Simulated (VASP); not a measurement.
Consider the following.

```yaml
crystal:
  lattice:
    - [1.88500, -3.26492, 0.00000]
    - [1.88500, 3.26492, 0.00000]
    - [0.00000, 0.00000, 6.14000]
  atoms:
    - { symbol: Zr, position: [0.00000, 0.00000, 0.00000] }
    - { symbol: Se, position: [0.33333, 0.66667, 0.25500] }
    - { symbol: Se, position: [0.66667, 0.33333, 0.74500] }
```

Method: PBE GGA, VASP's PBE PAW potentials (set 64) (plane waves; VASP). Settings: 400 eV cut-off, 6×6×4 Γ-centred mesh, Gaussian smearing of 0.050 eV, potentials Zr_sv Se.

**Question.** Give the stress tensor in GPa (positive for a compressed cell).

**Answer.** 
```
2.38  0.00  0.00
0.00  2.38  0.00
0.00  0.00  3.10
```
The pressure is its mean diagonal, 2.62 GPa.

The compound is ZrSe2 in the 1T layered structure. The cell was not relaxed at this level.
